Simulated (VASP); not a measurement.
Level of theory: PBEsol GGA, VASP's PBE PAW potentials (set 64) (plane waves; VASP).

Input for VASP

### KPOINTS
```
Automatic
0
gamma
 11 11 11
0 0 0
```

**POSCAR**
```
Na
1
   -2.0854684893     2.0854684893     2.0854684893
    2.0854684893    -2.0854684893     2.0854684893
    2.0854684893     2.0854684893    -2.0854684893
Na
1
Direct
  0.0000000000   0.0000000000   0.0000000000
```

**INCAR**
```
SYSTEM = Na
PREC = Accurate
ENCUT = 520
EDIFF = 1E-6
NELM = 100
ALGO = Normal
LREAL = .FALSE.
LASPH = .TRUE.
ISMEAR = 1
SIGMA = 0.1
GGA = PS
LWAVE = .FALSE.
LCHARG = .FALSE.
IBRION = 2
ISIF = 3
NSW = 60
EDIFFG = -0.01
```

POTCAR, in this order: Na_pv (PBE.64 set). Program: vasp_std.

Output

File OUTCAR:
```
 ion  position               nearest neighbor table
   1  0.000  0.000  0.000-
  LATTYP: Found a body centered cubic cell.
 ALAT       =     4.1709369786
 Subroutine PRICEL returns:
 Original cell was already a primitive cell.
 Subroutine GETGRP returns: Found 48 space group operations
The static configuration has the point symmetry O_h .
The dynamic configuration has the point symmetry O_h .
 Subroutine INISYM returns: Found 48 space group operations
 Subroutine IBZKPT returns following result:
 Found     56 irreducible k-points:

 Following reciprocal coordinates:
            Coordinates               Weight
  0.000000  0.000000  0.000000      1.000000
  0.090909  0.000000  0.000000     12.000000
  0.181818  0.000000  0.000000     12.000000
  0.272727  0.000000  0.000000     12.000000
  0.363636  0.000000  0.000000     12.000000
  0.454545  0.000000  0.000000     12.000000
  0.090909  0.090909  0.000000     24.000000
  0.181818  0.090909  0.000000     48.000000
  0.272727  0.090909  0.000000     48.000000
  0.363636  0.090909 -0.000000     48.000000
  0.454545  0.090909  0.000000     24.000000
  0.181818  0.181818  0.000000     24.000000
  0.272727  0.181818  0.000000     48.000000
  0.363636  0.181818  0.000000     48.000000
  0.272727  0.272727  0.000000     24.000000
  0.363636  0.272727 -0.000000     24.000000
  0.090909  0.090909  0.090909      8.000000
  0.181818  0.090909  0.090909     24.000000
  0.272727  0.090909  0.090909     24.000000
  0.363636  0.090909  0.090909     24.000000
 -0.090909  0.090909  0.090909      6.000000
  0.181818  0.181818  0.090909     24.000000
  0.272727  0.181818  0.090909     48.000000
  0.363636  0.181818  0.090909     24.000000
 -0.181818  0.181818  0.090909     24.000000
...
```

OSZICAR:
```
       N       E                     dE             d eps       ncg     rms          rms(c)
DAV:   1     0.200678502928E+02    0.20068E+02   -0.39443E+03   784   0.838E+02
DAV:   2    -0.101049200091E+01   -0.21078E+02   -0.21062E+02   861   0.139E+02
DAV:   3    -0.140074171609E+01   -0.39025E+00   -0.39025E+00   980   0.269E+01
DAV:   4    -0.140447567379E+01   -0.37340E-02   -0.37340E-02  1043   0.240E+00
DAV:   5    -0.140451001747E+01   -0.34344E-04   -0.34344E-04   938   0.189E-01    0.239E-01
DAV:   6    -0.140279255489E+01    0.17175E-02   -0.31625E-03   882   0.110E+00    0.144E-01
DAV:   7    -0.140229127509E+01    0.50128E-03   -0.28306E-03   847   0.930E-01    0.455E-02
DAV:   8    -0.140223802973E+01    0.53245E-04   -0.20287E-04   840   0.347E-01    0.195E-03
DAV:   9    -0.140223827279E+01   -0.24306E-06   -0.83792E-07   644   0.143E-02
   1 F= -.14022383E+01 E0= -.14021179E+01  d E =-.140224E+01
```

OUTCAR:
```
------------------------ aborting loop because EDIFF is reached ----------------------------------------
  FORCE on cell =-STRESS in cart. coord.  units (eV):
  Direction    XX          YY          ZZ          XY          YZ          ZX
  --------------------------------------------------------------------------------------
  Total       -0.0065013     -0.0065013     -0.0065013     -0.0000000      0.0000000     -0.0000000
  in kB       -0.2871053     -0.2871053     -0.2871053     -0.0000000      0.0000000     -0.0000000
  external PRESSURE =      -0.2871053 kB  Pullay stress =       0.0000000 kB
  volume of cell :       36.28
      direct lattice vectors                 reciprocal lattice vectors
    -2.085468489  2.085468489  2.085468489     0.000000000  0.239754282  0.239754282
     2.085468489 -2.085468489  2.085468489     0.239754282  0.000000000  0.239754282
     2.085468489  2.085468489 -2.085468489     0.239754282  0.239754282  0.000000000
 POSITION                                       TOTAL-FORCE (eV/Angst)
 -----------------------------------------------------------------------------------
      0.00000      0.00000      0.00000         0.000000     -0.000000      0.000000
 -----------------------------------------------------------------------------------
    total drift:                               -0.000000     -0.000000     -0.000000
  FREE ENERGIE OF THE ION-ELECTRON SYSTEM (eV)
  ---------------------------------------------------
  free  energy   TOTEN  =        -1.4022382728 eV

  energy  without entropy=       -1.4018771673  energy(sigma->0) =       -1.40211790

 reached required accuracy - stopping structural energy minimisation
```
(Selected blocks of OUTCAR.)

File OUTCAR:
```
 val. band max:        0.3345480591   @ k =  -0.3636   0.4545   0.0909

 cond. band min:       0.4720355662   @ k =   0.1818   0.1818   0.1818


 Fermi energy:         0.3732379516

 k-point     1 :       0.0000    0.0000    0.0000
  band No.  band energies     occupation
      1     -24.4010      2.00000
      2     -24.4010      2.00000
      3     -24.4010      2.00000
      4      -2.9563      2.00000
      5      12.2399      0.00000
      6      12.2399      0.00000
      7      12.2399      0.00000

 k-point     2 :       0.0909    0.0000    0.0000
  band No.  band energies     occupation
      1     -24.4042      2.00000
      2     -24.4021      2.00000
      3     -24.4010      2.00000
      4      -2.8085      2.00000
      5      10.5235      0.00000
      6      11.4117      0.00000
      7      11.7369      0.00000

 k-point     3 :       0.1818    0.0000    0.0000
  band No.  band energies     occupation
      1     -24.4125      2.00000
      2     -24.4049      2.00000
      3     -24.4010      2.00000
      4      -2.3677      2.00000
      5       8.1358      0.00000
      6      10.3573      0.00000
      7      10.9690      0.00000

 k-point     4 :       0.2727    0.0000    0.0000
  band No.  band energies     occupation
      1     -24.4234      2.00000
      2     -24.4085      2.00000
      3     -24.4010      2.00000
      4      -1.6416      2.00000
      5       5.9247      0.00000
      6       9.5306      0.00000
      7      10.3401      0.00000

 k-point     5 :       0.3636    0.0000    0.0000
  band No.  band energies     occupation
      1     -24.4333      2.00000
      2     -24.4119      2.00000
      3     -24.4010      2.00000
      4      -0.6426      2.00000
      5       3.9358      0.00000
      6       8.9726      0.00000
      7       9.9126      0.00000

 k-point     6 :       0.4545    0.0000    0.0000
  band No.  band energies     occupation
      1     -24.4392      2.00000
...
```

The compound is Na in the bcc structure. It was relaxed first, which changed the volume by -6 %. The start is the result of an earlier pass.
